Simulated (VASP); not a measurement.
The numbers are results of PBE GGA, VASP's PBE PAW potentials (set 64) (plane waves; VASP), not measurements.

VASP ran on this input.

**INCAR**
```
SYSTEM  =  La36O53
PREC  =  Normal; ENCUT  =  400; LREAL  =  Auto
LASPH  =  .True.; ISYM  =  0; NELECT  =  713.0
EDIFF  =  1E-6; NELM  =  100; NELMIN  =  4
ALGO  =  Fast; LMAXMIX  =  6
ISMEAR  =  0; SIGMA  =  0.05
GGA  =  PE
ISPIN  =  2; NUPDOWN  =  1
LWAVE  =  .True.; LCHARG  =  .False.; LORBIT  =  11
LHYPERFINE  =  .True.
```

### KPOINTS
```
Automatic
0
gamma
1 1 1
0 0 0
```

**POSCAR**
```
La36O53
1
   11.8208521095     0.0000000000     0.0000000000
   -5.9104260547    10.2371572038     0.0000000000
    0.0000000000     0.0000000000    12.3173448209
La O
36 53
Direct
  0.2220767775   0.1102946215   0.3767494833
  0.1107682765   0.2213974434   0.1224356805
  0.2221776419   0.1110269178   0.8758195396
  0.1114253130   0.2222854420   0.6244420315
  0.2126938454   0.4395089074   0.3775204354
  0.1108761061   0.5562684926   0.1225576862
  0.2221215786   0.4445614396   0.8759922624
  0.1110512846   0.5557174434   0.6242556621
  0.2218721817   0.7776668385   0.3768523558
  0.1110633437   0.8889416868   0.1233600020
  0.2222922345   0.7777459484   0.8758548691
  0.1110580588   0.8887991722   0.6239719637
  0.5556077613   0.1106467379   0.3764868267
  0.4438076265   0.2211337178   0.1229755535
  0.5556937602   0.1111732160   0.8761039294
  0.4440139020   0.2222126891   0.6244090941
  0.5606390224   0.4392852637   0.3789264625
  0.4447550933   0.5547224360   0.1150237348
  0.5557397173   0.4443196351   0.8755773755
  0.4440470385   0.5545959388   0.6248411468
  0.5580966860   0.7845629991   0.3786249087
  0.4440303738   0.8886945002   0.1229194105
  0.5555146671   0.7778720618   0.8758785706
  0.4443525179   0.8891836565   0.6245484442
  0.8878700295   0.1100927508   0.3765048630
  0.7778143953   0.2223037216   0.1233253253
  0.8887860649   0.1111065806   0.8760639224
  0.7778027190   0.2221038100   0.6246362491
  0.8891422637   0.4444856916   0.3765016321
  0.7785019909   0.5559182359   0.1230104637
  0.8888200490   0.4442864652   0.8760759899
  0.7782686003   0.5562349708   0.6244679690
  0.8888225370   0.7781663807   0.3769097267
  0.7780623691   0.8888585561   0.1233782415
  0.8889245863   0.7778648377   0.8758367486
  0.7778146698   0.8885980262   0.6242026439
  0.2222213574   0.1111907460   0.1773001112
  0.1117539124   0.2235402721   0.3230747247
  0.9999611978   0.0002005278   0.0006527114
  0.2222504958   0.1111513622   0.6768078236
  0.1111428393   0.2221501736   0.8231688150
  0.0001707067   0.0002336793   0.4992678584
  0.2266289724   0.4468418817   0.1793228540
  0.1114804710   0.5543038443   0.3230053980
  0.0001530989   0.3333480723   0.0004732198
  0.2218721360   0.4445396232   0.6769227795
  0.1110209347   0.5556419374   0.8231251214
  0.0019340408   0.3342325492   0.4980739839
  0.2223263182   0.7779229762   0.1772337761
  0.1112866653   0.8892369348   0.3228450344
  0.9997399442   0.6664193064   0.0006691373
  0.2223557744   0.7776698862   0.6767476141
  0.1111602859   0.8888906849   0.8231043496
  0.9999797719   0.6665099124   0.4993803853
  0.5551039853   0.1107813204   0.1774077980
  0.4451513752   0.2232373919   0.3235213210
  0.3335635503   0.0001389981   0.0006461599
  0.5560169744   0.1113262230   0.6766950181
  0.4443628038   0.2220832242   0.8231203465
  0.3334262126   0.0001297917   0.4992877345
  0.5529331834   0.4462186721   0.1821297044
  0.3342004106   0.3344334445   0.0012171161
  0.5560243517   0.4444654391   0.6769233720
  0.4444427752   0.5555049855   0.8232383496
  0.3359912400   0.3375114729   0.4994017558
  0.5522947694   0.7716226658   0.1799699172
  0.4456815292   0.8877761640   0.3233016241
  0.3337045480   0.6663909942   0.0005716323
  0.5554329993   0.7780556452   0.6765266664
  0.4443833849   0.8889893959   0.8231103606
  0.3342792003   0.6655985199   0.4954109711
  0.8891591925   0.1109432151   0.1774184763
  0.7777923434   0.2222177264   0.3233505252
  0.6664814499   0.9996993293   0.0006212044
  0.8887604305   0.1115325936   0.6767052943
  0.7777244954   0.2222326679   0.8228757307
  0.6654886545   0.9980747964   0.4984584257
  0.8889565059   0.4448754868   0.1773412792
  0.7767031567   0.5547010807   0.3231102705
  0.6663823166   0.3336685937   0.0007411675
  0.8886947002   0.4439585133   0.6766526402
  0.7779339668   0.5556314363   0.8231431347
  0.6657500987   0.3343315094   0.4980344743
  0.8887811541   0.7776333168   0.1770923374
  0.7748605958   0.8876265166   0.3233159323
  0.6654279069   0.6655246245   0.0012925205
  0.8890142547   0.7777945755   0.6770129775
  0.7778207152   0.8888650400   0.8232371446
  0.6668037625   0.6677040266   0.4978497153
```

POTCAR, in this order: La O (PBE.64 set). Program: vasp_gam. Read from the step before: WAVECAR. The INCAR's line for the spin-polarised start is left out here.

The resulting files:

### OSZICAR
```
       N       E                     dE             d eps       ncg     rms          rms(c)
DAV:   1    -0.751468520997E+03   -0.75147E+03   -0.46265E-04  2706   0.254E-02    0.101E-02
RMM:   2    -0.751468522346E+03   -0.13496E-05   -0.66200E-05  2186   0.154E-02    0.450E-03
RMM:   3    -0.751468524502E+03   -0.21558E-05   -0.35442E-05  2362   0.937E-03    0.402E-03
RMM:   4    -0.751468524607E+03   -0.10525E-06   -0.71151E-06  1855   0.670E-03
   1 F= -.75146852E+03 E0= -.75146852E+03  d E =-.651760E-12  mag=     1.0000
```

File OUTCAR:
```
------------------------ aborting loop because EDIFF is reached ----------------------------------------
  FORCE on cell =-STRESS in cart. coord.  units (eV):
  Direction    XX          YY          ZZ          XY          YZ          ZX
  --------------------------------------------------------------------------------------
  Total      -43.1323004    -43.1846061    -38.5445284     -0.2817803      0.1246927      0.1546317
  in kB      -46.3626175    -46.4188407    -41.4312525     -0.3028838      0.1340314      0.1662126
  external PRESSURE =     -44.7375702 kB  Pullay stress =       0.0000000 kB
  volume of cell :     1490.55
      direct lattice vectors                 reciprocal lattice vectors
    11.820852110  0.000000000  0.000000000     0.084596270  0.048841684  0.000000000
    -5.910426055 10.237157204  0.000000000     0.000000000  0.097683369  0.000000000
     0.000000000  0.000000000 12.317344821     0.000000000  0.000000000  0.081186328
 POSITION                                       TOTAL-FORCE (eV/Angst)
 -----------------------------------------------------------------------------------
      1.97325      1.12910      4.64055        -0.035532      0.023161     -0.069926
      0.00082      2.26648      1.50808         0.035614      0.106968      0.156476
      1.97011      1.13660     10.78777         0.006762     -0.062615      0.082828
      0.00334      2.27557      7.69147        -0.022752     -0.054702     -0.037347
     -0.08346      4.49932      4.65005         0.070156      0.049861      0.098251
     -1.97713      5.69461      1.50959         0.117322     -0.036640      0.122079
     -0.00188      4.55105     10.78990        -0.096377     -0.047127     -0.033833
     -1.97181      5.68897      7.68917        -0.050106      0.019330     -0.013333
     -1.97362      7.96110      4.64182         0.037859     -0.003029     -0.070699
     -3.94116      9.10024      1.51947         0.001892     -0.001102      0.033332
     -1.96913      7.96191     10.78821        -0.050252      0.031680      0.080993
     -3.94038      9.09878      7.68568         0.011817      0.008064     -0.081470
      5.91379      1.13271      4.63732        -0.033375     -0.021863     -0.052053
      3.93919      2.26378      1.51473        -0.032041      0.136115      0.132795
      5.91169      1.13810     10.79127        -0.018563     -0.010245      0.087389
      3.93525      2.27483      7.69106         0.025359     -0.060223     -0.025022
      4.03087      4.49703      4.66737        -0.076968      0.042162      0.037862
      1.97874      5.67878      1.41679        -0.020538     -0.006454     -0.260079
      3.94320      4.54857     10.78479         0.094969     -0.047422      0.003441
      1.97112      5.67749      7.69638        -0.008742      0.043429     -0.281618
      1.96008      8.03169      4.66365         0.030795      0.008335      0.054341
     -0.00375      9.09771      1.51404         0.069513     -0.082030      0.114255
      1.96910      7.96320     10.78850        -0.004699      0.096859     -0.049432
     -0.00283      9.10271      7.69278        -0.022491      0.018181     -0.042427
      9.84469      1.12704      4.63754         0.074024      0.054002     -0.062896
      7.88052      2.27576      1.51904        -0.000405     -0.004405      0.071039
      9.84952      1.13742     10.79078         0.011892     -0.007509      0.080285
      7.88156      2.27371      7.69386        -0.004298      0.003846     -0.025469
      7.88332      4.55027      4.63750        -0.019655      0.017247     -0.059311
      5.91684      5.69102      1.51516        -0.140631     -0.032826      0.122556
      7.88069      4.54823     10.79093        -0.000459      0.018796      0.079313
      5.91221      5.69426      7.69179         0.057868      0.012134     -0.028014
      5.90734      7.96621      4.64253         0.004295     -0.040308     -0.072305
      3.94383      9.09938      1.51969        -0.081080     -0.097765      0.083116
      5.91033      7.96312     10.78798         0.056693      0.025184      0.101902
      3.94244      9.09672      7.68852         0.014226      0.018369     -0.012197
      1.96966      1.13828      2.18387         0.006362      0.024150     -0.008121
     -0.00019      2.28842      3.97942        -0.059756     -0.142934     -0.013265
     11.81921      0.00205      0.00804        -0.024537      0.017026     -0.011205
      1.97024      1.13787      8.33648        -0.003162      0.033460     -0.002838
      0.00080      2.27419     10.13925         0.009298      0.017550     -0.020261
      0.00064      0.00239      6.14965        -0.021104     -0.014439      0.019795
      0.03792      4.57439      2.20878         0.144165      0.071133      0.177277
     -1.95838      5.67450      3.97857        -0.147857      0.043373     -0.047436
     -1.96842      3.41254      0.00583         0.031728      0.022203     -0.003403
     -0.00470      4.55082      8.33789        -0.019229     -0.007701      0.040405
     -1.97172      5.68819     10.13872         0.006859     -0.005205     -0.024333
     -1.95259      3.42159      6.13495         0.094509      0.062822     -0.056651
     -1.96977      7.96372      2.18305         0.030130     -0.024129      0.009262
     -3.94027      9.10326      3.97659        -0.009167     -0.025510      0.028047
      7.87896      6.82224      0.00824         0.008526     -0.032042     -0.006126
     -1.96793      7.96113      8.33573         0.024150     -0.023147     -0.010411
     -3.93971      9.09971     10.13846        -0.001045      0.001060     -0.034180
      7.88126      6.82317      6.15104         0.008102     -0.002933      0.030735
      5.90704      1.13409      2.18519        -0.003415     -0.022798      0.003554
      3.94264      2.28532      3.98492         0.056699     -0.136738     -0.014674
      3.94218      0.00142      0.00796         0.024551      0.018451     -0.009002
      5.91461      1.13966      8.33509         0.001205      0.020397     -0.018023
      3.94014      2.27350     10.13866        -0.009307      0.005794     -0.033593
      3.94061      0.00133      6.14990         0.006822     -0.003250      0.026647
      3.89880      4.56801      2.24335        -0.130231      0.093085      0.065921
      1.97389      3.42365      0.01499         0.007579      0.021084     -0.059253
      3.94570      4.55006      8.33790         0.024083     -0.008211      0.027376
      1.97042      5.68679     10.14011        -0.001696     -0.008666      0.043409
      1.97687      3.45516      6.15130        -0.005852      0.056884     -0.090095
      1.96798      7.89922      2.21675         0.000619     -0.121786      0.171795
      0.02120      9.08830      3.98222        -0.130561      0.128597     -0.050298
      0.00602      6.82195      0.00704         0.017139     -0.009517     -0.063416
      1.96705      7.96508      8.33301         0.007015      0.001063      0.040158
     -0.00132      9.10072     10.13853         0.010618     -0.002138     -0.020401
      0.01749      6.81384      6.10215         0.104022     -0.065672      0.003634
      9.85490      1.13574      2.18532        -0.000818     -0.037253      0.006384
      7.88077      2.27488      3.98282         0.004271     -0.012230      0.019120
      1.96973     10.23408      0.00765        -0.000044     -0.054475      0.008093
      9.84670      1.14178      8.33521         0.000200     -0.003185     -0.022721
      7.87988      2.27503     10.13564        -0.000181     -0.002615     -0.020647
      1.96760     10.21745      6.13968         0.005654     -0.097330     -0.067991
      7.87882      4.55426      2.18437         0.024652      0.006508     -0.005866
      5.90277      5.67856      3.97986         0.132695      0.038361      0.001145
      5.90508      3.41582      0.00913        -0.036536      0.016297     -0.001697
      7.88114      4.54487      8.33456         0.002128     -0.005688     -0.023642
      5.91182      5.68809     10.13894        -0.001717      0.008561     -0.031225
      5.89369      3.42260      6.13446        -0.095677      0.054444     -0.064196
      5.91001      7.96075      2.18131        -0.047411      0.011130      0.024793
      3.91326      9.08677      3.98239         0.122162      0.122156     -0.050935
      3.93239      6.81308      0.01592        -0.026754     -0.018610     -0.057853
      5.91181      7.96241      8.33900        -0.028782     -0.005245      0.002449
      3.94093      9.09945     10.14010        -0.010750     -0.015642     -0.029820
      3.93577      6.83539      6.13219        -0.102446     -0.103956     -0.041242
 -----------------------------------------------------------------------------------
    total drift:                                0.000147     -0.003009      0.015015
  FREE ENERGIE OF THE ION-ELECTRON SYSTEM (eV)
  ---------------------------------------------------
  free  energy   TOTEN  =      -751.4685246075 eV

  energy  without entropy=     -751.4685246075  energy(sigma->0) =     -751.46852461
...
```
(Selected blocks of OUTCAR.)

This is a single-point run at fixed atoms and cell: its electronic loop converged, but forces of up to 0.29 eV/Å remain. At this cut-off the stress carries a Pulay error, which pulls relaxed volumes low. The cell is charged, with a uniform compensating background.  The supercell is sampled at Γ alone, which is coarse: total energies, pressure and levels can be off, energies of defects by several tenths of an eV. The run has a spin-polarised start.

The cell is a supercell of trigonal La2O3 (P-3m1) with one oxygen atom removed, charge +1.
